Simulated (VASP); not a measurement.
## GaSb(110): relaxation, ionisation energy and affinity

Where do the bulk band edges lie against the vacuum outside GaSb(110)?

Main program and level: VASP 6.6.1; PBEsol; plane waves and PAW (Ga, Sb).

This is a report of a sequence of runs, with most program output left out.

## Step 1: The starting structure

Symmetry: F-43m, No. 216, cubic system. Conventional cell: a = 6.100 Å, b = 6.100 Å, c = 6.100 Å, α = 90.00°, β = 90.00°, γ = 90.00°. Nearest to Ga lie 4 Sb at 2.64 Å. Nearest to Sb lie 4 Ga at 2.64 Å. Farther neighbours are not listed.

As a file:

```
Ga Sb
1.0
     0.00000    3.05000    3.05000
     3.05000    0.00000    3.05000
     3.05000    3.05000    0.00000
Ga Sb
1 1
Cartesian
  0.0000 0.0000 0.0000
  1.5250 1.5250 1.5250
```

## Step 2: Relaxing the bulk crystal

First cell and atoms are relaxed at a raised cutoff, so that later runs start from this functional's own cell.

The input, INCAR:

```
SYSTEM = GaSb
PREC = Accurate
ENCUT = 350
EDIFF = 1E-06
NELM = 120
ISMEAR = 0
SIGMA = 0.03
LREAL = .FALSE.
ALGO = Normal
GGA = PS
NBANDS = 10
LORBIT = 11
LWAVE = .FALSE.
LCHARG = .FALSE.
KPAR = 4
LASPH = .TRUE.
IBRION = 2
NSW = 40
ISIF = 3
EDIFFG = -0.02
POTIM = 0.4
```

The input, POSCAR:

```
GaSb
1.0
    0.0000000000      3.0500000000      3.0500000000
    3.0500000000      0.0000000000      3.0500000000
    3.0500000000      3.0500000000      0.0000000000
Ga Sb
1 1
Direct
    0.0000000000      0.0000000000      0.0000000000
    0.2500000000      0.2500000000      0.2500000000
```

The input, KPOINTS:

```
Automatic mesh
0
Gamma
5 5 5
0 0 0
```

The projector-augmented-wave data sets are Ga and Sb (PBE family, release 64).

Run with:

```sh
> mpirun -np 4 vasp_std
```

The job ended after 13 s (4 MPI ranks of AMD EPYC 7R43, shared host; peak memory 0.5 GiB; 48 s of CPU time).

The PAW data sets were made with PBE, which is usual practice but a small mismatch for other functionals. The data set Ga keeps the semicore shell frozen, which is cheaper and a little less accurate. The run keeps the 24 symmetry operations of its start, so it cannot find a distortion of lower symmetry.

The steps of the relaxation:

| step | energy less that of the first step (eV) | largest force (eV/Å) | pressure (GPa) | volume (Å³) |
| --- | --- | --- | --- | --- |
| 1 | 0.0000 | 0.0000 | 0.71 | 56.75 |
| 2 | -0.0020 | 0.0000 | 0.15 | 57.58 |
| 3 | -0.0021 | 0.0000 | 0.01 | 57.81 |

| conventional cell, symmetrised | before | after | change |
| --- | --- | --- | --- |
| a (Å) | 6.100 | 6.138 | +0.6 % |
| b (Å) | 6.100 | 6.138 | +0.6 % |
| c (Å) | 6.100 | 6.138 | +0.6 % |
| volume (Å³/atom) | 28.37 | 28.90 | +1.9 % |

Final coordinates:

```xyz
2
Lattice="0.0000 3.0690 3.0690 3.0690 0.0000 3.0690 3.0690 3.0690 0.0000" Properties=species:S:1:pos:R:3 pbc="T T T"
Ga    0.0000    0.0000    0.0000
Sb    1.5345    1.5345    1.5345
```

This step gave:

* electronic steps: 23
* electrons: 8
* free energy (TOTEN): -8.068 eV
* energy at zero smearing: -8.067 eV
* Fermi energy: 3.738 eV

The run ended after 3 ionic steps, 0.002 eV below its first step, once forces and stress met EDIFFG = -0.02.

## Step 3: Band edges of the bulk

A static bulk run at the slab's cutoff gives the band edges and the core potentials that tie them to the slab.

The input, INCAR:

```
SYSTEM = GaSb
PREC = Normal
ENCUT = 320
EDIFF = 1E-06
NELM = 120
ISMEAR = 0
SIGMA = 0.03
LREAL = .FALSE.
ALGO = Normal
GGA = PS
NBANDS = 10
LORBIT = 11
LWAVE = .FALSE.
LCHARG = .FALSE.
KPAR = 4
LASPH = .TRUE.
```

The input, POSCAR:

```
GaSb
1.0
    0.0000000000      3.0689521548      3.0689521548
    3.0689521548      0.0000000000      3.0689521548
    3.0689521548      3.0689521548      0.0000000000
Ga Sb
1 1
Direct
    0.0000000000      0.0000000000      0.0000000000
    0.2500000000      0.2500000000      0.2500000000
```

The input, KPOINTS:

```
Automatic mesh
0
Gamma
12 12 12
0 0 0
```

Run with:

```sh
> mpirun -np 4 vasp_std
```

It took 8.4 s on 4 MPI ranks; peak memory 0.41 GiB; 29 s of CPU time.

Numbers from this step:

```
electronic steps    : 12
free energy (TOTEN) : -8.145 eV
Fermi energy        : 3.718 eV
metallic            : yes
```

The run ends at a pressure of -0.26 GPa.

## Step 4: Relaxing the slab

System of this step: GaSb(110). The cell holds 18 atoms: 9 Ga and 9 Sb. Cell: a = 4.340 Å, b = 6.138 Å, c = 33.361 Å, α = 90.0°, β = 90.0°, γ = 90.0°. It derives from GaSb. 9 layers, cut at this functional's lattice. Vacuum lies along c.

All atoms relax at the fixed cell.

The input, INCAR:

```
SYSTEM = GaSb
PREC = Normal
ENCUT = 320
EDIFF = 1E-05
NELM = 120
ISMEAR = 0
SIGMA = 0.03
LREAL = Auto
ALGO = Fast
GGA = PS
NBANDS = 54
LORBIT = 11
LWAVE = .FALSE.
LCHARG = .FALSE.
KPAR = 2
NCORE = 2
LASPH = .TRUE.
IBRION = 2
NSW = 60
ISIF = 2
EDIFFG = -0.03
POTIM = 0.4
MAXMIX = 40
IDIPOL = 3
LDIPOL = .TRUE.
DIPOL = 0.5 0.5 0.5
```

The input, POSCAR:

```
GaSb
1.0
    4.3401537596      0.0000000000      0.0000000000
    0.0000000000      6.1379043096      0.0000000000
    0.0000000000      0.0000000000     33.3606150384
Ga Sb
9 9
Direct
    0.0000000000      0.0000000000      0.2398037300
    0.5000000000      0.5000000000      0.3048528000
    0.0000000000      0.0000000000      0.3699018700
    0.5000000000      0.5000000000      0.4349509300
    0.0000000000      0.0000000000      0.5000000000
    0.5000000000      0.5000000000      0.5650490700
    0.0000000000      0.0000000000      0.6300981300
    0.5000000000      0.5000000000      0.6951472000
    0.0000000000      0.0000000000      0.7601962700
    0.0000000000      0.7500000000      0.3048528000
    0.5000000000      0.2500000000      0.2398037300
    0.0000000000      0.7500000000      0.4349509300
    0.5000000000      0.2500000000      0.3699018700
    0.0000000000      0.7500000000      0.5650490700
    0.5000000000      0.2500000000      0.5000000000
    0.0000000000      0.7500000000      0.6951472000
    0.5000000000      0.2500000000      0.6300981300
    0.5000000000      0.2500000000      0.7601962700
```

The input, KPOINTS:

```
Automatic mesh
0
Gamma
6 4 1
0 0 0
```

Run with:

```sh
> mpirun -np 4 vasp_std
```

The job ended after 15 min (4 MPI ranks; peak memory 1 GiB; 58 min of CPU time).

The gap is read on the k-mesh alone, so it is an upper bound where the band edges lie off the mesh. The run keeps the 4 symmetry operations of its start, so it cannot find a distortion of lower symmetry.

The steps of the relaxation (22 of 23):

| step | energy less that of the first step (eV) | largest force (eV/Å) |
| --- | --- | --- |
| 1 | 0.0000 | 1.2298 |
| 2 | -0.2254 | 1.1147 |
| 3 | -0.6060 | 0.7676 |
| 4 | -0.3903 | 1.5866 |
| 5 | -0.6725 | 0.9437 |
| 6 | -0.8966 | 0.7667 |
| 7 | -1.1262 | 0.5025 |
| 8 | -1.1302 | 0.5803 |
| 9 | -1.2357 | 0.2308 |
| 10 | -1.2378 | 0.1860 |
| 11 | -1.2537 | 0.1317 |
| 13 | -1.2728 | 0.0795 |
| 14 | -1.2741 | 0.1282 |
| 15 | -1.2797 | 0.0656 |
| 16 | -1.2803 | 0.0773 |
| 17 | -1.2837 | 0.0530 |
| 18 | -1.2841 | 0.0625 |
| 19 | -1.2839 | 0.0904 |
| 20 | -1.2841 | 0.0740 |
| 21 | -1.2868 | 0.0381 |
| 22 | -1.2881 | 0.0478 |
| 23 | -1.2892 | 0.0275 |

The atoms that moved most (Å):

| atom | dx | dy | dz | length |
| --- | --- | --- | --- | --- |
| Ga1 | 0.000 | 0.385 | 0.539 | 0.662 |
| Ga9 | 0.000 | 0.385 | -0.539 | 0.662 |
| Sb11 | 0.000 | 0.119 | -0.264 | 0.289 |
| Sb18 | 0.000 | 0.119 | 0.264 | 0.289 |
| Ga8 | 0.000 | -0.117 | 0.095 | 0.151 |
| Ga2 | 0.000 | -0.117 | -0.095 | 0.151 |
| Sb10 | 0.000 | -0.108 | 0.041 | 0.116 |
| Sb16 | 0.000 | -0.108 | -0.041 | 0.116 |

Final coordinates:

```cif
data_structure
_symmetry_space_group_name_H-M 'P 1'
_symmetry_Int_Tables_number 1
_cell_length_a 4.3402
_cell_length_b 6.1379
_cell_length_c 33.3606
_cell_angle_alpha 90.000
_cell_angle_beta 90.000
_cell_angle_gamma 90.000
_cell_volume 888.71
loop_
_atom_site_label
_atom_site_type_symbol
_atom_site_fract_x
_atom_site_fract_y
_atom_site_fract_z
_atom_site_occupancy
Ga1 Ga 0.00000 0.06273 0.25595 1
Ga2 Ga 0.50000 0.48100 0.30199 1
Ga3 Ga 0.00000 0.98975 0.37064 1
Ga4 Ga 0.50000 0.49047 0.43426 1
Ga5 Ga 0.00000 0.99344 0.50000 1
Ga6 Ga 0.50000 0.49047 0.56574 1
Ga7 Ga 0.00000 0.98975 0.62936 1
Ga8 Ga 0.50000 0.48100 0.69801 1
Ga9 Ga 0.00000 0.06273 0.74405 1
Sb10 Sb 0.00000 0.73238 0.30608 1
Sb11 Sb 0.50000 0.26945 0.23190 1
Sb12 Sb 0.00000 0.74015 0.43548 1
Sb13 Sb 0.50000 0.24092 0.36886 1
Sb14 Sb 0.00000 0.74015 0.56452 1
Sb15 Sb 0.50000 0.24287 0.50000 1
Sb16 Sb 0.00000 0.73238 0.69392 1
Sb17 Sb 0.50000 0.24092 0.63114 1
Sb18 Sb 0.50000 0.26945 0.76810 1
```

Numbers from this step:

```yaml
electronic_steps: 175
electrons: 72
free_energy_toten: -71.3810 eV
fermi_energy: 0.4464 eV
metallic: no
dipole_moment: 0, 0, 0 e·Å
gap_on_the_k_mesh: 0.3762 eV
least_direct_gap_on_the_k_mesh: 0.4699 eV
```

The run ended after 23 ionic steps, 1.289 eV below its first step, once the forces on the free atoms met EDIFFG = -0.03.

## Step 5: Potential and states of the slab

A static run writes the electrostatic potential without exchange and correlation (LVHAR), which is flat in the vacuum and gives the level to count from. The dipole correction cancels the field that unlike faces would set up across the vacuum.

The input, INCAR:

```
SYSTEM = GaSb
PREC = Normal
ENCUT = 320
EDIFF = 1E-06
NELM = 120
ISMEAR = 0
SIGMA = 0.03
LREAL = Auto
ALGO = Fast
GGA = PS
NBANDS = 54
LORBIT = 11
LWAVE = .FALSE.
LCHARG = .TRUE.
KPAR = 2
LASPH = .TRUE.
IDIPOL = 3
LDIPOL = .TRUE.
DIPOL = 0.5 0.5 0.5
LVHAR = .TRUE.
LVACPOTAV = .TRUE.
NEDOS = 1500
```

The input, POSCAR:

```
GaSb
1.0
    4.3401537596      0.0000000000      0.0000000000
    0.0000000000      6.1379043096      0.0000000000
    0.0000000000      0.0000000000     33.3606150384
Ga Sb
9 9
Direct
    0.0000000000      0.0627291547      0.2559468782
    0.5000000000      0.4810046788      0.3019939768
    0.0000000000      0.9897458847      0.3706410462
    0.5000000000      0.4904681012      0.4342633278
    0.0000000000      0.9934367880      0.5000000000
    0.5000000000      0.4904681012      0.5657366722
    0.0000000000      0.9897458847      0.6293589538
    0.5000000000      0.4810046788      0.6980060232
    0.0000000000      0.0627291547      0.7440531218
    0.0000000000      0.7323758106      0.3060776230
    0.5000000000      0.2694501972      0.2319049835
    0.0000000000      0.7401498335      0.4354809263
    0.5000000000      0.2409247215      0.3688608450
    0.0000000000      0.7401498335      0.5645190737
    0.5000000000      0.2428664477      0.5000000000
    0.0000000000      0.7323758106      0.6939223770
    0.5000000000      0.2409247215      0.6311391550
    0.5000000000      0.2694501972      0.7680950165
```

KPOINTS is that of step 4.

The input, KPOINTS_OPT:

```
Line mode
14
Line-mode
Reciprocal
  0.00000000   0.00000000   0.00000000 GAMMA
  0.50000000   0.00000000   0.00000000 X

  0.50000000   0.00000000   0.00000000 X
  0.50000000   0.50000000   0.00000000 S

  0.50000000   0.50000000   0.00000000 S
  0.00000000   0.50000000   0.00000000 Y

  0.00000000   0.50000000   0.00000000 Y
  0.00000000   0.00000000   0.00000000 GAMMA

  0.00000000   0.00000000   0.00000000 GAMMA
  0.50000000   0.50000000   0.00000000 S
```

Run with:

```sh
> mpirun -np 4 vasp_std
```

It took 6.6 min on 4 MPI ranks; peak memory 1.3 GiB.

This step gave:

```yaml
electronic_steps: 22
fermi_energy: 0.4321 eV
least_gap_on_mesh_and_path: 0.3761 eV
least_direct_gap_on_mesh_and_path: 0.4697 eV
vacuum_levels: 4.784, 4.784 eV
ionisation_potentials_of_the_upper_and_lower_face: 4.483, 4.483 eV
electron_affinities_of_the_upper_and_lower_face: 4.107, 4.107 eV
```

The electronic bands at the labelled points (eV, zero at the valence-band top; v1 is the highest filled band, c1 the lowest empty one):

| point | v4 | v3 | v2 | v1 | c1 | c2 | c3 | c4 |
| --- | --- | --- | --- | --- | --- | --- | --- | --- |
| Γ | -0.35 | -0.26 | -0.11 | 0.00 | 0.47 | 0.95 | 1.03 | 1.25 |
| 0.54 of the way | -1.45 | -1.25 | -1.02 | -0.60 | 0.99 | 1.13 | 1.42 | 1.48 |
| X | -1.71 | -1.38 | -1.23 | -1.05 | 0.50 | 0.52 | 0.94 | 1.16 |
| 0.54 of the way | -1.41 | -1.39 | -1.08 | -0.96 | 0.77 | 0.88 | 1.51 | 1.57 |
| S | -1.33 | -1.23 | -0.92 | -0.85 | 0.42 | 0.97 | 1.05 | 1.94 |
| 0.46 of the way | -1.17 | -1.16 | -0.87 | -0.84 | 1.26 | 1.34 | 1.64 | 1.91 |
| Y | -1.05 | -1.03 | -0.98 | -0.93 | 0.38 | 0.53 | 0.63 | 1.08 |
| 0.54 of the way | -0.55 | -0.54 | -0.54 | -0.46 | 0.77 | 0.78 | 0.94 | 1.17 |
| Γ | -0.35 | -0.26 | -0.11 | 0.00 | 0.47 | 0.95 | 1.03 | 1.25 |
| 0.54 of the way | -1.20 | -1.08 | -0.77 | -0.68 | 0.92 | 1.21 | 1.44 | 1.70 |
| S | -1.33 | -1.23 | -0.92 | -0.85 | 0.42 | 0.97 | 1.05 | 1.94 |

Of the projections kept (Ga, Sb), the largest for each band there; the rest of the weight can lie on other orbitals:

| point | v4 | v3 | v2 | v1 | c1 | c2 | c3 | c4 |
| --- | --- | --- | --- | --- | --- | --- | --- | --- |
| Γ | Sb 0.60 | Sb 0.58 | Sb 0.62 | Sb 0.64 | Ga 0.56 | Ga 0.56 | Ga 0.58 | Ga 0.53 |
| X | Sb 0.55 | Sb 0.53 | Sb 0.64 | Sb 0.63 | Ga 0.78 | Ga 0.78 | Ga 0.65 | Ga 0.57 |
| S | Sb 0.54 | Sb 0.56 | Sb 0.61 | Sb 0.65 | Ga 0.68 | Ga 0.55 | Ga 0.67 | Ga 0.52 |
| Y | Sb 0.54 | Sb 0.54 | Sb 0.57 | Sb 0.58 | Ga 0.66 | Ga 0.66 | Ga 0.63 | Ga 0.54 |
| Γ | Sb 0.60 | Sb 0.58 | Sb 0.62 | Sb 0.64 | Ga 0.56 | Ga 0.56 | Ga 0.58 | Ga 0.53 |
| S | Sb 0.54 | Sb 0.56 | Sb 0.61 | Sb 0.65 | Ga 0.68 | Ga 0.55 | Ga 0.67 | Ga 0.52 |

The planar average of the electrostatic potential oscillates, so the rows of the table below give means over windows of 2.22 Å about each position, cut where the curve ends. Its maxima inside the range that stand out by 2 % of the span (Å: eV): 8.8: -0.276, 11.2: 0.329, 13.5: 0.335, 15.6: 0.309, 17.8: 0.309, 19.9: 0.335, 22.1: 0.329, 24.6: -0.276. Its minima: 7.9: -6.68, 10.2: -7.18, 12.2: -6.93, 14.6: -6.94, 16.7: -6.92, 18.8: -6.94, 21.1: -6.93, 23.1: -7.18, 25.5: -6.68.

Zero at the Fermi level. Planar average of the electrostatic potential against height; means over each step:

| height (Å) | planar average of the electrostatic potential (eV) |
| --- | --- |
| 1.11 | 4.35 |
| 3.33 | 4.35 |
| 5.55 | 4.10 |
| 7.77 | -2.65 |
| 9.99 | -4.12 |
| 12.21 | -3.71 |
| 14.43 | -3.71 |
| 16.65 | -3.72 |
| 18.87 | -3.71 |
| 21.09 | -3.70 |
| 23.31 | -4.11 |
| 25.53 | -2.74 |
| 27.75 | 4.06 |
| 29.97 | 4.35 |
| 32.19 | 4.35 |

Density of states in the PAW spheres, an atom over height of the layer and energy from the Fermi level.

Ten even steps from '0' (0.000 states/eV) to '9' (0.844 states/eV), each cell a mean:
```
0100000000000010
0000000000000000
0001100110011000
3212212121122123
7424433323344247
7444454454544447
6464444544444646
4455555565555544
2244444444444422
1234343433434321
1222333333332221
0111000000001110
0100000000000010
1211011101101121
1321121112211231
1321121101211231
1542242213422451
2893396639933982
0231154416511320
0000000000000000
0000000000000000
0000000000000000
```
Columns: height of the layer (Å) from 7.7 to 25.6 (not evenly spaced); rows upwards: energy from the Fermi level (eV) from -7.9 to 0.5.

Electrostatic potential energy in the cb plane at fractional x = 0.000, with atoms of Ga and Sb within 0.2 Å of it. With pseudopotentials it is smooth inside the atoms' cores, unlike the true potential.

Ten even steps from '0' (-61 eV) to '9' (5 eV), each cell a mean:
```
99999999999999999999986777889998799878998997
99999999999999999999998888866788777778855688
99999999999999999999999998400158887888300168
99999999999999999999999997100038999996000038
99999999999999999999999997100028999997100038
99999999999999999999999998400158999998410268
99999999999999999999999999865689999999866789
99999999999999999999999999999999999999999999
99999999999999999999999999999999999999999999
99999999999999999999999999999999999999999999
99999999999999999999999999999999999999999999
99999999999999999999999999999999999999999999
99999999999999999999987778999999999999999999
99999999999999999999977887899999877799999999
99999999999999999999878997799998778779999998
99999999999999999999878997799998799978999997
```
Columns run along c (16.0 Å, from fractional 0.00 to 0.48 of the cell; values clipped at the 3rd and 97th percentile), rows up along b (6.1 Å). Atoms in or near the plane, at fractional coordinates: Ga at (0.26, 0.06), Ga at (0.37, 0.99), Sb at (0.31, 0.73), Sb at (0.44, 0.74).

Valence density in the cb plane at fractional x = 0.000, with atoms of Ga and Sb within 0.2 Å of it. It is the smooth field of the valence electrons, not physical close to the nuclei.

Values in e/Å³, 9 rows by 16 columns, each cell a mean:
```
 0.00  0.00  0.00  0.00  0.00  0.00  0.01  0.06  0.20  0.34  0.28  0.27  0.13  0.29  0.28  0.30
 0.00  0.00  0.00  0.00  0.00  0.00  0.00  0.02  0.12  0.35  0.21  0.34  0.20  0.35  0.17  0.37
 0.00  0.00  0.00  0.00  0.00  0.00  0.00  0.01  0.07  0.27 -0.03  0.26  0.08  0.26 -0.01  0.28
 0.00  0.00  0.00  0.00  0.00  0.00  0.00  0.01  0.04  0.23  0.31  0.14  0.03  0.14  0.31  0.21
 0.00  0.00  0.00  0.00  0.00  0.00  0.00  0.01  0.02  0.08  0.12  0.05  0.02  0.05  0.12  0.07
 0.00  0.00  0.00  0.00  0.00  0.00  0.01  0.03  0.04  0.04  0.03  0.03  0.03  0.02  0.03  0.02
 0.00  0.00  0.00  0.00  0.00  0.00  0.01  0.07  0.13  0.06  0.02  0.04  0.07  0.04  0.01  0.03
 0.00  0.00  0.00  0.00  0.00  0.00  0.02  0.13  0.17  0.13  0.04  0.10  0.19  0.09  0.02  0.06
 0.00  0.00  0.00  0.00  0.00  0.00  0.01  0.12  0.08  0.18  0.09  0.17  0.10  0.17  0.08  0.13
```
Columns run along c (16.0 Å, from fractional 0.00 to 0.48 of the cell), rows up along b (6.1 Å). Atoms in or near the plane, at fractional coordinates: Ga at (0.26, 0.06), Ga at (0.37, 0.99), Sb at (0.31, 0.73), Sb at (0.44, 0.74).

The map of layer states is cut here 0.5 eV above the Fermi level, so it leaves out the states above that.

The vacuum level lies 4.48 eV above the highest filled level at the upper face; both faces agree, as the slab has next to no dipole.

The program found no field-free point at its default tolerance, but its printed level agrees with the flat part of the planar average.

## Step 6: Lining up bulk and slab

This step: band edges against the vacuum, PBEsol; plane waves and PAW (VASP 6.6.1).

This step runs nothing: it gathers the runs above.

This step gave:

- ionisation energy: 4.445 eV
- offset spread: 0.004800 eV
- bulk gap: 0 eV
- slab gap: 0.3761 eV
- buckling: 0.8021 Å
- tilt: 32.30 degree
- surface energy, relaxed: 0.5772 J/m²

The averaged core potentials of the four middle atoms lie -3.379 eV from those of the bulk run. The Fermi level of the gapless bulk (3.718 eV), moved by that offset, is taken from the upper vacuum level (4.784 eV).

## Step 7: Summary of results

| Item | Value |
| --- | --- |
| ionisation energy | 4.44 eV |
| buckling | 0.802 Å |
| surface energy, relaxed | 0.577 J/m² |

What this shows: The bulk Fermi level lies 4.44 eV below the vacuum of GaSb(110); the bulk gap is closed at this level, so no affinity is given. The top layer buckles by 0.80 Å, a tilt of 32°, with Sb outermost, as the anion takes the dangling-bond electrons and the cation flattens towards sp². The surface costs 0.58 J/m². The offsets of the four middle atoms spread by 0.00 eV; a shift common to all four would not show in it. One thickness was run. Semilocal band edges put the valence top too high and the gap too small. Spin-orbit coupling, left out here, would raise the valence top further.

[Lines on the potential files, build, host, timing and source positions are cut from VASP's logs without a mark.]

[Logs are printed without paths, hosts, clocks, repeated set-up lines and the standing remarks that a program may print on its own settings, such as how far it seeks lower states.]

[Hosts, paths, dates, database ids (printed as entryN), source tags and the programs' standing remarks are cut or masked in the printed files.]

[Runs that stopped without an error message from VASP are left out.]

[In band tables of VASP the shares of atoms and orbitals are scaled to a sum of 1 inside the atoms' spheres.]
